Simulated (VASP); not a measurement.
# HfTiTe2S2 in VASP: a series of runs

One slab, HfTiTe2S2, is run at these levels: PBE+D3(BJ); tasks: single point.

Everything below comes from runs of VASP 6.6.1. Logs are shortened: lines on timing, memory, paths and dates and some standing lists are left out, and cuts for length are marked.

**1. The cell of the first run**

The cell holds a slab with vacuum, 6 atoms: a = 3.653 Å, b = 3.653 Å, c = 23.995 Å, α = 90.00°, β = 90.00°, γ = 120.00°.

The cell was built by a generator and needn't be a form met in nature.

**2. Single point, PBE+D3(BJ) (upper layer slid by (1/6, 2/6) of the cell)**

Input file INCAR:

```
  PREC = Accurate
  ENCUT = 520
  EDIFF = 1E-6
  ISMEAR = 0
  SIGMA = 0.05
  LREAL = False
  LASPH = True
  NELM = 100
  ALGO = Fast
  ISIF = 2
  LWAVE = False
  LCHARG = False
  LDIPOL = True
  IDIPOL = 3
  DIPOL = 0.5 0.5 0.406
  GGA = PE
  IVDW = 12
  NBANDS = 32
```

Input file KPOINTS:

```
regular mesh
0
Gamma
  9 9 1
```

Input file POSCAR:

```
HfTiTe2S2
1.0
    3.6527202394      0.0000000000      0.0000000000
   -1.8263601197      3.1633485202      0.0000000000
    0.0000000000      0.0000000000     23.9947258094
Ti Te Hf S
1 2 1 2
Direct
    0.0000000000      0.0000000000      0.2622203782
    0.3333333333      0.6666666667      0.3368995427
    0.3333333333      0.6666666667      0.1875412137
   -0.1666666667      0.6666666667      0.5492569111
    0.1666666667      1.3333333333      0.6099142756
    0.5000000000      1.0000000000      0.4885995467
```

Potentials or basis: VASP PAW PBE potentials, release 64 (Ti_sv, Te, Hf_pv, S).

The run is started by

```console
cat potpaw_PBE.64/Ti_sv/POTCAR potpaw_PBE.64/Te/POTCAR potpaw_PBE.64/Hf_pv/POTCAR potpaw_PBE.64/S/POTCAR > POTCAR
mpirun -np 1 vasp_std > vasp.out
```

OUTCAR:

```text
PREC = Accurate
   ENCUT = 520
   EDIFF = 1E-6
   ISMEAR = 0
   LREAL = False
   LASPH = True
   NELM = 100
   ISIF = 2
   GGA = PE
   IVDW = 12
 IVDW          = 12

 ion  position               nearest neighbor table
   1  0.000  0.000  0.262-   3 2.77   2 2.77   3 2.77   2 2.77   3 2.77   2 2.77
   2  0.333  0.667  0.337-   1 2.77   1 2.77   1 2.77   3 3.58
   3  0.333  0.667  0.188-   1 2.77   1 2.77   1 2.77   2 3.58
   4  0.833  0.667  0.549-   6 2.56   6 2.56   6 2.56   5 2.56   5 2.56   5 2.56
   5  0.167  0.333  0.610-   4 2.56   4 2.56   4 2.56
   6  0.500  0.000  0.489-   4 2.56   4 2.56   4 2.56

  LATTYP: Found a hexagonal cell.
 ALAT       =     3.6527202394
 C/A-ratio  =     6.5690017950

  Lattice vectors:

 A1 = (   3.6527202394,   0.0000000000,   0.0000000000)
 A2 = (  -1.8263601197,   3.1633485202,   0.0000000000)
 A3 = (   0.0000000000,   0.0000000000,  23.9947258094)

Analysis of symmetry for initial positions (statically):
=====================================================================
 Subroutine PRICEL returns:
 Original cell was already a primitive cell.

 Routine SETGRP: Setting up the symmetry group for a
 hexagonal supercell.

 Subroutine GETGRP returns: Found  2 space group operations
 (whereof  2 operations were pure point group operations)
 out of a pool of 24 trial point group operations.

The static configuration has the point symmetry C_1h.

Analysis of symmetry for dynamics (positions and initial velocities):
=====================================================================
 Subroutine PRICEL returns:
 Original cell was already a primitive cell.

 Routine SETGRP: Setting up the symmetry group for a
 hexagonal supercell.

 Subroutine GETGRP returns: Found  2 space group operations
 (whereof  2 operations were pure point group operations)
 out of a pool of 24 trial point group operations.

The dynamic configuration has the point symmetry C_1h.

 Subroutine INISYM returns: Found  2 space group operations
 (whereof  2 operations are pure point group operations),
 and found     1 'primitive' translations

----------------------------------------------------------------------------------------

                                     Primitive cell

  volume of cell :     277.2549

  direct lattice vectors                    reciprocal lattice vectors
     3.652720239  0.000000000  0.000000000     0.273768571  0.158060358  0.000000000
    -1.826360120  3.163348520  0.000000000     0.000000000  0.316120716  0.000000000
     0.000000000  0.000000000 23.994725809     0.000000000  0.000000000  0.041675825

[... 104 lines left out ...]
   EFERMI =   0.00;   METHOD = LEGACY
   ISMEAR =     0;   SIGMA  =   0.05  broadening in eV -4-tet -1-fermi 0-gaus
   EFERMI_NEDOS =   21; number of points for ismear=-14 and -15
   IALGO  =     68    algorithm
   IMIX   =      4    mixing-type and parameters
     AMIX     =   0.40;   BMIX     =  1.00
     AMIX_MAG =   1.60;   BMIX_MAG =  1.00
  volume/ion in A,a.u.               =      46.21       311.83
  Fermi-wavevector in a.u.,A,eV,Ry     =   0.899569  1.699938 11.010160  0.809224
  Thomas-Fermi vector in A             =   2.022419
   LORBIT       =      0    0 simple, 1 ext, 2 COOP (PROOUT), +10 PAW based schemes
   GGA     = PE    functional components
   LHFCALC =     F    Hartree Fock is set to
   AEXX    =    0.0000 exact exchange contribution
   IVDW    =    12    specifies the selected vdW correction
   LEPSILON=     F    determine dielectric tensor
   LRPA    =     F    only Hartree local field effects (RPA)
 non-spin polarized calculation
 RMM-DIIS sequential band-by-band and
 Gauss-broadening in eV      SIGMA  =   0.05
  energy-cutoff  :      520.00
  volume of cell :      277.25
 maximum number of plane-waves:      7496
   NGX = 13   NGY = 13   NGZ = 89

 dipolmoment           0.000000      0.000000     -0.003341 electrons x Angstroem

 number of electron      46.0000002 magnetization

 dipolmoment           0.000000      0.000000      0.010013 electrons x Angstroem

 Free energy of the ion-electron system (eV)
  ---------------------------------------------------
  ext. energy  EPLUGINS =         0.00000000
  ---------------------------------------------------
  free energy    TOTEN  =       -38.74921370 eV

  energy without entropy =      -38.74699968  energy(sigma->0) =      -38.74810669

 E-fermi :   0.4649     XC(G=0):  -5.6910

 val. band max:        0.2897205059   @ k =   0.1111   0.0000   0.0000
 cond. band min:       0.4854880845   @ k =   0.4444  -0.0000   0.0000
 fundamental gap:      0.1957675786
 Fermi energy:         0.4649195248

 k-point     1 :       0.0000    0.0000    0.0000
  band No.  band energies     occupation
      1     -56.5766      2.00000
      2     -32.8636      2.00000
      3     -32.8605      2.00000
      4     -32.7578      2.00000
      5     -31.3269      2.00000
      6     -31.2224      2.00000
[... 829 lines left out ...]
     31       3.8922      0.00000
     32       4.8229      0.00000

 [... further k-points ...]

------------------------ aborting loop because EDIFF is reached ----------------------------------------

 vacuum level on the upper side and lower side of the slab       (xc-potential included)        -0.165        -0.274

 Edisp (eV)   -2.00358

 E8    (eV) :    -0.9274

  FORCE on cell =-STRESS in cart. coord.  units (eV):
  Direction    XX          YY          ZZ          XY          YZ          ZX
  --------------------------------------------------------------------------------------
  -------------------------------------------------------------------------------------
  Total      -0.89089    -0.86577    -0.71115     0.00000     0.14815     0.00000
  in kB      -5.14819    -5.00305    -4.10955     0.00000     0.85612     0.00000
  external pressure =       -4.75 kB  Pullay stress =        0.00 kB

 VOLUME and BASIS-vectors are now :
 -----------------------------------------------------------------------------
  energy-cutoff  :      520.00
  volume of cell :      277.25
      direct lattice vectors                 reciprocal lattice vectors
     3.652720239  0.000000000  0.000000000     0.273768571  0.158060358  0.000000000
    -1.826360120  3.163348520  0.000000000     0.000000000  0.316120716  0.000000000
     0.000000000  0.000000000 23.994725809     0.000000000  0.000000000  0.041675825

 POSITION                                       TOTAL-FORCE (eV/Angst)
 -----------------------------------------------------------------------------------
      0.00000      0.00000      6.29191         0.000000     -0.005909      0.068452
     -0.00000      2.10890      8.08381        -0.000000     -0.029721      0.172468
     -0.00000      2.10890      4.50000         0.000000      0.003283     -0.156747
      1.82636      2.10890     13.17927         0.000000     -0.003586     -0.012362
      0.00000      1.05445     14.63473         0.000000      0.012600     -0.263904
      1.82636      0.00000     11.72381         0.000000      0.023333      0.192094
 -----------------------------------------------------------------------------------
    total drift:                                0.000000      0.000195      0.002036

  FREE ENERGIE OF THE ION-ELECTRON SYSTEM (eV)
  ---------------------------------------------------
  free  energy   TOTEN  =       -40.7527981872 eV

  energy  without entropy=      -40.7505841723  energy(sigma->0) =      -40.75169118

 vacuum level on the upper side and lower side of the slab         5.556         5.435
```

OSZICAR:

```text
N       E                     dE             d eps       ncg     rms          rms(c)
DAV:   1     0.347788449242E+03    0.34779E+03   -0.20536E+04  1808   0.121E+03
DAV:   2    -0.122261908125E+00   -0.34791E+03   -0.33349E+03  1936   0.294E+02
DAV:   3    -0.389308095655E+02   -0.38809E+02   -0.38103E+02  2448   0.882E+01
[... 39 lines left out ...]
RMM:  43    -0.387492387780E+02    0.44041E-04   -0.69768E-05  2537   0.373E-02    0.695E-02
RMM:  44    -0.387492279715E+02    0.10806E-04   -0.35615E-05  2449   0.250E-02    0.550E-02
RMM:  45    -0.387492237841E+02    0.41874E-05   -0.12808E-05  2311   0.130E-02    0.461E-02
RMM:  46    -0.387492142234E+02    0.95607E-05   -0.26364E-05  2616   0.185E-02    0.306E-02
RMM:  47    -0.387492136980E+02    0.52539E-06   -0.88314E-06  2126   0.115E-02
   1 F= -.40752798E+02 E0= -.40751691E+02  d E =-.221401E-02
```

stdout:

```text
POSCAR found type information on POSCAR TiTeHfS
 POSCAR found :  4 types and       6 ions
 scaLAPACK will be used
 LDA part: xc-table for (Slater+PW92), standard interpolation
 POSCAR, INCAR and KPOINTS ok, starting setup
 FFT: planning ... GRIDC
 FFT: planning ... GRID_SOFT
 FFT: planning ... GRID
 WAVECAR not read
 entering main loop
WARNING in EDDRMM: call to ZHEGV failed, returncode =   6  3      8
WARNING in EDDRMM: call to ZHEGV failed, returncode =   6  3     12
WARNING in EDDRMM: call to ZHEGV failed, returncode =   8  4     15
WARNING in EDDRMM: call to ZHEGV failed, returncode =   6  3     10
WARNING in EDDRMM: call to ZHEGV failed, returncode =   8  4     14
```

Wall time 20 min (1 thread of Intel Xeon Platinum 8488C (Sapphire Rapids), shared host); peak memory 0.52 GiB.

What came out:

| Item | Value |
| --- | --- |
| Free energy | -40.7528 eV |
| Largest force | 0.264 eV/Å |
| Band gap on the k mesh | none (metal or under the smearing width) |
| Dispersion energy per atom | -0.334 eV |

Forces on the atoms (eV/Å):
```
Ti   0.000 -0.006  0.068
Te   0.000 -0.030  0.172
Te   0.000  0.003 -0.157
Hf   0.000 -0.004 -0.012
S    0.000  0.013 -0.264
S    0.000  0.023  0.192
```

Spin-orbit coupling is left out, which matters for the levels of Hf, Te.

**3. Single point, PBE+D3(BJ) (upper layer slid by (1/6, 4/6) of the cell)**

Input file INCAR:

```
PREC = Accurate
ENCUT = 520
EDIFF = 1E-6
ISMEAR = 0
SIGMA = 0.05
LREAL = F
LASPH = T
NELM = 100
ALGO = Fast
ISIF = 2
LWAVE = F
LCHARG = T
LDIPOL = T
IDIPOL = 3
DIPOL = 0.5 0.5 0.406
GGA = PE
IVDW = 12
LELF = T
LVHAR = T
LVACPOTAV = T
NBANDS = 32
```

KPOINTS is that of step 2.

Edit POSCAR of step 2 so:

```diff
@@ -11,4 +11,4 @@
     0.3333333333      0.6666666667      0.1875412137
-   -0.1666666667      0.6666666667      0.5492569111
-    0.1666666667      1.3333333333      0.6099142756
-    0.5000000000      1.0000000000      0.4885995467
+   -0.1666666667      1.0000000000      0.5492569111
+    0.1666666667      1.6666666667      0.6099142756
+    0.5000000000      1.3333333333      0.4885995467
```

Potentials or basis: VASP PAW PBE potentials, release 64 (Ti_sv, Te, Hf_pv, S).

The run is started by

```console
cat potpaw_PBE.64/Ti_sv/POTCAR potpaw_PBE.64/Te/POTCAR potpaw_PBE.64/Hf_pv/POTCAR potpaw_PBE.64/S/POTCAR > POTCAR
mpirun -np 1 vasp_std > vasp.out
```

Wall time 23 min (1 thread of Intel Xeon Platinum 8488C (Sapphire Rapids), shared host); peak memory 0.64 GiB.

It converged, with:

```yaml
Free_energy: -40.7666 eV
Largest_force: 0.260 eV/Å
Band_gap_on_the_k_mesh: none (metal or under the smearing width)
Dispersion_energy_per_atom: -0.334 eV
Work_function_of_the_upper_face: 5.30 eV
Work_function_of_the_lower_face: 5.16 eV
```

Forces on the atoms (eV/Å):
```
Ti  -0.001  0.003  0.064
Te  -0.016  0.005  0.214
Te   0.002 -0.001 -0.153
Hf   0.001  0.002 -0.024
S    0.004 -0.004 -0.260
S    0.011 -0.005  0.159
```

Levels at points of the mesh, in eV from the Fermi level:
| k point | band 19 | band 20 | band 21 | band 22 | band 23 | band 24 | band 25 | band 26 | band 27 | band 28 |
| --- | --- | --- | --- | --- | --- | --- | --- | --- | --- | --- |
| (0.00, 0.00, 0.00) | -1.07 | -0.71 | -0.71 | 0.03 | 0.03 | 0.75 | 0.97 | 0.97 | 1.70 | 2.97 |

Spin-orbit coupling is left out, which matters for the levels of Hf, Te.
